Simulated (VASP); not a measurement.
Given:

```yaml
crystal:
  lattice:
    - [3.24023, 0.00000, 0.00000]
    - [0.00000, 3.24023, 0.00000]
    - [0.00000, 0.00000, 3.30636]
  atoms:
    - { symbol: In, position: [0.50000, 0.50000, 0.50000] }
    - { symbol: Pd, position: [0.00000, 0.00000, 0.00000] }
```

Level of theory: PBE GGA, VASP's PBE PAW potentials (set 64) (plane waves; VASP 6.6.1). Numerical set-up: 480 eV cut-off, 10×10×10 Γ-centred mesh, first-order Methfessel-Paxton smearing of 0.10 eV, potentials In_d Pd.

Q: Give the stress tensor in GPa (positive for a compressed cell).

A: 
```
5.24  0.00  0.00
0.00  5.24  0.00
0.00  0.00  5.20
```
The pressure is its mean diagonal, 5.22 GPa.

The compound is PdIn in the CsCl type structure. This cell was strained or had an atom moved on purpose. The electron count is odd and the run is not spin-polarised, which forces a metal.
